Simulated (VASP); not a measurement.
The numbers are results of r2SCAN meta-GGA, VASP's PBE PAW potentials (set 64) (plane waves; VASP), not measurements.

A VASP calculation is set up with these files.

File KPOINTS:
```
Automatic mesh
0
Gamma
6 6 4
0 0 0
```

POSCAR:
```
SnSe2
1
    1.9203766617    -3.3261901644     0.0000000000
    1.9203766617     3.3261901644     0.0000000000
    0.0000000000     0.0000000000     6.4961349383
Sn Se
1 2
Direct
  0.0000000000   0.0000000000   0.0000000000
  0.3333330000   0.6666670000   0.2421642431
  0.6666670000   0.3333330000   0.7578357569
```

### INCAR
```
LCHARG = .FALSE.
SIGMA = 0.05   ! width (eV)
LASPH = .TRUE.   ! aspherical one-centre terms
ENCUT = 480
LWAVE = .FALSE.
SYSTEM = SnSe2
ISMEAR = 0
METAGGA = R2SCAN
NELM = 100   ! most electronic steps
LMIXTAU = .TRUE.
LMAXMIX = 4   ! l cut-off of mixed one-centre charges
ISIF = 2   ! forces and stress, cell fixed
ALGO = Normal   ! blocked Davidson
LREAL = .FALSE.   ! projection in real space or not
PREC = Accurate
EDIFF = 1E-7   ! SCF stop (eV)
```

POTCAR, in this order: Sn_d Se (PBE.64 set). Program: vasp_std.

Output of the run:

**OSZICAR**
```
       N       E                     dE             d eps       ncg     rms          rms(c)
DAV:   1     0.145021061867E+03    0.14502E+03   -0.12018E+04   817   0.162E+03
DAV:   2    -0.371750167535E+02   -0.18220E+03   -0.17902E+03   865   0.380E+02
DAV:   3    -0.584231877805E+02   -0.21248E+02   -0.20779E+02  1058   0.123E+02
DAV:   4    -0.590674704762E+02   -0.64428E+00   -0.64355E+00   998   0.226E+01
DAV:   5    -0.590832622293E+02   -0.15792E-01   -0.15790E-01  1270   0.360E+00    0.571E+00
DAV:   6    -0.566054961964E+02    0.24778E+01   -0.17098E+00  1014   0.208E+01    0.389E+00
DAV:   7    -0.537198289119E+02    0.28857E+01   -0.86744E-01   905   0.622E+00    0.133E+00
DAV:   8    -0.545451106988E+02   -0.82528E+00   -0.64641E-01   856   0.640E+00    0.644E-01
DAV:   9    -0.545645331669E+02   -0.19422E-01   -0.15542E-01   826   0.312E+00    0.376E-01
DAV:  10    -0.545969662029E+02   -0.32433E-01   -0.19170E-02   944   0.121E+00    0.250E-01
DAV:  11    -0.546256386298E+02   -0.28672E-01   -0.47209E-02   842   0.192E+00    0.124E-01
DAV:  12    -0.546269686432E+02   -0.13300E-02   -0.47024E-03   872   0.549E-01    0.118E-01
DAV:  13    -0.546278875862E+02   -0.91894E-03   -0.36397E-04   978   0.198E-01    0.851E-02
DAV:  14    -0.546293906173E+02   -0.15030E-02   -0.21879E-03   824   0.474E-01    0.257E-02
DAV:  15    -0.546296698699E+02   -0.27925E-03   -0.38095E-04   829   0.193E-01    0.269E-02
DAV:  16    -0.546296125008E+02    0.57369E-04   -0.13952E-04   932   0.109E-01    0.276E-02
DAV:  17    -0.546296556689E+02   -0.43168E-04   -0.16665E-05   888   0.387E-02    0.160E-02
DAV:  18    -0.546296707956E+02   -0.15127E-04   -0.76708E-05   863   0.869E-02    0.146E-02
DAV:  19    -0.546296789756E+02   -0.81800E-05   -0.75347E-06   868   0.307E-02    0.873E-03
DAV:  20    -0.546296782749E+02    0.70072E-06   -0.36968E-06   855   0.171E-02    0.161E-03
DAV:  21    -0.546296782121E+02    0.62779E-07   -0.29192E-07   977   0.376E-03
   1 F= -.54629678E+02 E0= -.54629678E+02  d E =-.610998E-18
```

**OUTCAR**
```
------------------------ aborting loop because EDIFF is reached ----------------------------------------
  FORCE on cell =-STRESS in cart. coord.  units (eV):
  Direction    XX          YY          ZZ          XY          YZ          ZX
  --------------------------------------------------------------------------------------
  Total        0.0822286      0.0822286      0.0453732      0.0000000     -0.0000000     -0.0000000
  in kB        1.5875043      1.5875045      0.8759753      0.0000000     -0.0000000     -0.0000000
  external PRESSURE =       1.3503280 kB  Pullay stress =       0.0000000 kB
  volume of cell :       82.99
      direct lattice vectors                 reciprocal lattice vectors
     1.920376662 -3.326190164  0.000000000     0.260365589 -0.150322133  0.000000000
     1.920376662  3.326190164  0.000000000     0.260365589  0.150322133  0.000000000
     0.000000000  0.000000000  6.496134938     0.000000000  0.000000000  0.153937689
 POSITION                                       TOTAL-FORCE (eV/Angst)
 -----------------------------------------------------------------------------------
      0.00000      0.00000      0.00000         0.000000     -0.000000      0.000000
      1.92038      1.10873      1.57313        -0.000000      0.000000      0.007915
      1.92038     -1.10873      4.92300        -0.000000      0.000000     -0.007915
 -----------------------------------------------------------------------------------
    total drift:                               -0.000000      0.000000      0.000000
  FREE ENERGIE OF THE ION-ELECTRON SYSTEM (eV)
  ---------------------------------------------------
  free  energy   TOTEN  =       -54.6296782121 eV

  energy  without entropy=      -54.6296782121  energy(sigma->0) =      -54.62967821
```
(Selected blocks of OUTCAR.)

The compound is SnSe2 in the 1T layered structure. It was relaxed first with PBE, not r2SCAN, which changed the volume by +8 % from the starting cell.
